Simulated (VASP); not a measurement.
Shape and ions are relaxed at each volume.

Input:

```cif
data_AlB2
_chemical_formula_sum 'Al1 B2'
_space_group_name_H-M_alt 'P 1'
_space_group_IT_number 1
_cell_length_a 3.01871
_cell_length_b 3.01871
_cell_length_c 3.34620
_cell_angle_alpha 90.000
_cell_angle_beta 90.000
_cell_angle_gamma 120.000
loop_
_space_group_symop_operation_xyz
  'x, y, z'
loop_
_atom_site_label
_atom_site_type_symbol
_atom_site_fract_x
_atom_site_fract_y
_atom_site_fract_z
_atom_site_occupancy
Al1 Al 0.00000 0.00000 0.00000 1
B1 B 0.33333 0.66667 0.50000 1
B2 B 0.66667 0.33333 0.50000 1
```

Calculation: vdW-DF2, VASP's PBE PAW potentials (set 64) (plane waves; VASP 6.6.1). Numerical set-up: 520 eV cut-off, 12×12×9 Γ-centred mesh, first-order Methfessel-Paxton smearing of 0.10 eV, potentials Al B.

### Question
Give the energy at these volumes per atom, relative to the lowest: 8.25, 8.51, 8.78, 9.04, 9.30 Å³.

### Answer
18.0, 4.6, 0.0, 2.9, 12.9 meV/atom. A third-order Birch-Murnaghan fit gives B0 = 155 GPa and B0′ = 2.7.

The compound is AlB2 in the AlB2 type structure. It was relaxed first.
